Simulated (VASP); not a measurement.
Calculation: PBEsol GGA, VASP's PBE PAW potentials (set 64) (plane waves; VASP).

VASP input:

KPOINTS:
```
kpoints
0
Gamma
  8 8 5
0 0 0
```

INCAR:
```
# general
SYSTEM =ZrS2
PREC   =Accurate
ENCUT  =520   # plane-wave cut-off (eV)
LREAL  =.FALSE.   # projection in real space or not
LASPH  =.TRUE.

# electronic loop
EDIFF  =1E-7
NELM   =100   # most electronic steps
ALGO   =Normal
LMAXMIX=4   # l cut-off of mixed one-centre charges

# smearing
ISMEAR =0   # Gaussian
SIGMA  =0.05   # width (eV)

# functional
GGA    =PS   # PBEsol

# ions
IBRION =2   # conjugate gradients
NSW    =30   # most ionic steps
ISIF   =4
EDIFFG =-0.01

# output
LWAVE  =.FALSE.
LCHARG =.FALSE.
```

File POSCAR:
```
ZrS2
1.0
  1.8505953461  -3.2053251857   0.0000000000
  1.8505953461   3.2053251857   0.0000000000
  0.0000000000   0.0000000000   5.9875009619
Zr S
1 2
Cartesian
  0.0000000000   0.0000000000   0.0000000000
  1.8505953461   1.0684438655   1.4809341610
  1.8505953461  -1.0684438655   4.5065668009
```

POTCAR, in this order: Zr_sv S (PBE.64 set). Program: vasp_std.

Without a dispersion term in the relaxation, distances and binding between the weakly bound layers, chains or molecules are unreliable, and so is what depends on them.

Question: What does the run give for the energy per atom (σ→0)?

Answer: 
| Item | Value |
|---|---|
| energy per atom (σ→0) | -7.517 eV/atom |

### OSZICAR
```
...
   6 F= -.22551091E+02 E0= -.22551091E+02  d E =-.938445E-02
       N       E                     dE             d eps       ncg     rms          rms(c)
DAV:   1    -0.225511190701E+02   -0.28522E-04   -0.48130E-03  1280   0.381E-01    0.535E-02
DAV:   2    -0.225511230811E+02   -0.40110E-05   -0.20830E-04  1456   0.912E-02    0.231E-02
DAV:   3    -0.225511217660E+02    0.13152E-05   -0.61433E-06  2048   0.164E-02    0.146E-02
DAV:   4    -0.225511214702E+02    0.29578E-06   -0.44229E-06  1456   0.127E-02    0.266E-03
DAV:   5    -0.225511214141E+02    0.56071E-07   -0.37556E-07  1384   0.403E-03
   7 F= -.22551121E+02 E0= -.22551121E+02  d E =-.308973E-04
```

The compound is ZrS2 in the 1T layered structure. This cell is one point of a volume scan, at 1.06 of the reference volume. Symmetry was kept, so distortions that lower it aren't found.
